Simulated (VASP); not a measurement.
These are PBE GGA, VASP's PBE PAW potentials (set 64) (plane waves; VASP) values and carry that method's errors.

A VASP calculation is set up with these files.

**POSCAR**
```
SnS2
3.7230
  0.5000000000  -0.8660255171   0.0000000000
  0.5000000000   0.8660255171   0.0000000000
  0.0000000000   0.0000000000   1.6164383562
Sn S
1 2
Cart
  0.0000000000   0.0000000000   0.0000000000
  0.5000000000   0.2886757497   0.4041095890
  0.5000000000  -0.2886757497   1.2123287671
```

### KPOINTS
```
Automatic mesh
0
Gamma
5 5 3
0 0 0
```

**INCAR**
```
# general
SYSTEM  = SnS2
PREC    = Accurate
ENCUT   = 400
LREAL   = .FALSE.
LASPH   = .TRUE.

# electronic loop
EDIFF   = 1E-6
NELM    = 100
ALGO    = Normal
LMAXMIX = 4

# smearing
ISMEAR  = 0
SIGMA   = 0.05

# functional
GGA     = PE

# ions
ISIF    = 2

# output
LWAVE   = .FALSE.
LCHARG  = .FALSE.
```

POTCAR, in this order: Sn_d S (PBE.64 set). Program: vasp_std.

Output

File OUTCAR:
```
 ion  position               nearest neighbor table
   1  0.000  0.000  0.000-   2 2.62   3 2.62   3 2.62   2 2.62   3 2.62   2 2.62
   2  0.333  0.667  0.250-   1 2.62   1 2.62   1 2.62
   3  0.667  0.333  0.750-   1 2.62   1 2.62   1 2.62
  LATTYP: Found a hexagonal cell.
 ALAT       =     3.7230003652
 C/A-ratio  =     1.6164381976
 Subroutine PRICEL returns:
 Original cell was already a primitive cell.
 Subroutine GETGRP returns: Found 12 space group operations
The static configuration has the point symmetry D_3d.
The dynamic configuration has the point symmetry D_3d.
 Subroutine INISYM returns: Found 12 space group operations
 Subroutine IBZKPT returns following result:
 Found     12 irreducible k-points:

 Following reciprocal coordinates:
            Coordinates               Weight
  0.000000  0.000000  0.000000      1.000000
  0.200000 -0.000000  0.000000      6.000000
  0.400000  0.000000  0.000000      6.000000
  0.200000  0.200000  0.000000      6.000000
  0.400000  0.200000  0.000000      6.000000
  0.000000  0.000000  0.333333      2.000000
  0.200000 -0.000000  0.333333      6.000000
 -0.000000  0.200000  0.333333      6.000000
  0.400000  0.000000  0.333333      6.000000
  0.000000  0.400000  0.333333      6.000000
  0.200000  0.200000  0.333333     12.000000
  0.400000  0.200000  0.333333     12.000000
   k-points           NKPTS =     12   k-points in BZ     NKDIM =     12   number of bands    NBANDS=     17
   number of dos      NEDOS =    301   number of ions     NIONS =      3
   total plane-waves  NPLWV =  23040
   dimension x,y,z NGX =    24 NGY =   24 NGZ =   40
   dimension x,y,z NGXF=    48 NGYF=   48 NGZF=   80
   ions per type =               1   2
   PREC   = accura    normal or accurate (medium, high low for compatibility)
   ISTART =      0    job   : 0-new  1-cont  2-samecut
   ICHARG =      2    charge: 1-file 2-atom 10-const
   ISPIN  =      1    spin polarized calculation?
...
```

**OSZICAR**
```
       N       E                     dE             d eps       ncg     rms          rms(c)
DAV:   1     0.174838946220E+03    0.17484E+03   -0.11191E+04   408   0.151E+03
DAV:   2     0.527501729012E+01   -0.16956E+03   -0.16596E+03   466   0.347E+02
DAV:   3    -0.128632397185E+02   -0.18138E+02   -0.17067E+02   489   0.112E+02
DAV:   4    -0.136427526383E+02   -0.77951E+00   -0.77878E+00   508   0.224E+01
DAV:   5    -0.136621790652E+02   -0.19426E-01   -0.19422E-01   637   0.362E+00    0.793E+00
DAV:   6    -0.131758017430E+02    0.48638E+00   -0.12565E+00   589   0.122E+01    0.583E+00
DAV:   7    -0.131576821559E+02    0.18120E-01   -0.25794E-01   524   0.343E+00    0.206E+00
DAV:   8    -0.131580405408E+02   -0.35838E-03   -0.23864E-02   529   0.154E+00    0.607E-01
DAV:   9    -0.131585564891E+02   -0.51595E-03   -0.25872E-03   504   0.414E-01    0.142E-01
DAV:  10    -0.131585650606E+02   -0.85715E-05   -0.32750E-04   602   0.135E-01    0.723E-02
DAV:  11    -0.131586272089E+02   -0.62148E-04   -0.10014E-04   447   0.651E-02    0.320E-02
DAV:  12    -0.131586251807E+02    0.20282E-05   -0.41640E-06   530   0.155E-02    0.168E-02
DAV:  13    -0.131586273650E+02   -0.21843E-05   -0.45839E-06   428   0.161E-02    0.643E-03
DAV:  14    -0.131586273393E+02    0.25685E-07   -0.12411E-07   270   0.267E-03
   1 F= -.13158627E+02 E0= -.13158627E+02  d E =-.156394E-12
```

### OUTCAR
```
------------------------ aborting loop because EDIFF is reached ----------------------------------------
  FORCE on cell =-STRESS in cart. coord.  units (eV):
  Direction    XX          YY          ZZ          XY          YZ          ZX
  --------------------------------------------------------------------------------------
  Total       -0.5421258     -0.5421260     -0.6355246      0.0000000      0.0000000      0.0000000
  in kB      -12.0238003    -12.0238034    -14.0952902      0.0000000      0.0000000      0.0000000
  external PRESSURE =     -12.7142979 kB  Pullay stress =       0.0000000 kB
  volume of cell :       72.24
      direct lattice vectors                 reciprocal lattice vectors
     1.861500000 -3.224213000  0.000000000     0.268600591 -0.155076603  0.000000000
     1.861500000  3.224213000  0.000000000     0.268600591  0.155076603  0.000000000
     0.000000000  0.000000000  6.018000000     0.000000000  0.000000000  0.166168162
  FREE ENERGIE OF THE ION-ELECTRON SYSTEM (eV)
  ---------------------------------------------------
  free  energy   TOTEN  =       -13.1586273393 eV

  energy  without entropy=      -13.1586273393  energy(sigma->0) =      -13.15862734
```
(Selected blocks of OUTCAR.)

**OUTCAR**
```
 val. band max:        3.9867616909   @ k =   0.0000   0.0000   0.0000

 cond. band min:       5.3310947032   @ k =   0.0000   0.4000   0.3333


 Fermi energy:         4.2191451659

 k-point     1 :       0.0000    0.0000    0.0000
  band No.  band energies     occupation
      1     -16.8912      2.00000
      2     -16.8912      2.00000
      3     -16.8618      2.00000
      4     -16.8395      2.00000
      5     -16.8395      2.00000
      6      -9.3258      2.00000
      7      -7.5121      2.00000
      8      -1.4890      2.00000
      9       3.4424      2.00000
     10       3.4424      2.00000
     11       3.6866      2.00000
     12       3.6866      2.00000
     13       3.9868      2.00000
     14       5.6083      0.00000
     15       7.6196      0.00000
     16       9.3148      0.00000
     17       9.3148      0.00000

 k-point     2 :       0.2000   -0.0000    0.0000
  band No.  band energies     occupation
      1     -16.9095      2.00000
      2     -16.8753      2.00000
      3     -16.8538      2.00000
      4     -16.8444      2.00000
      5     -16.8368      2.00000
      6      -8.9234      2.00000
      7      -7.2712      2.00000
      8      -1.4995      2.00000
      9       1.3316      2.00000
     10       2.4278      2.00000
     11       2.5727      2.00000
     12       3.9017      2.00000
     13       3.9258      2.00000
     14       6.5633      0.00000
     15       8.4234      0.00000
     16       9.6206      0.00000
     17       9.8476      0.00000

 k-point     3 :       0.4000    0.0000    0.0000
  band No.  band energies     occupation
      1     -16.9444      2.00000
      2     -16.8675      2.00000
      3     -16.8654      2.00000
      4     -16.8203      2.00000
      5     -16.8163      2.00000
      6      -7.9345      2.00000
      7      -7.0008      2.00000
      8      -2.3612      2.00000
      9       0.1313      2.00000
     10       1.4454      2.00000
     11       1.8035      2.00000
...
```

Unless said otherwise, spin-orbit coupling is left out, though it shifts the bands of the heavy elements here.

The compound is SnS2 in the 1T layered structure. The cell was not relaxed at this level.
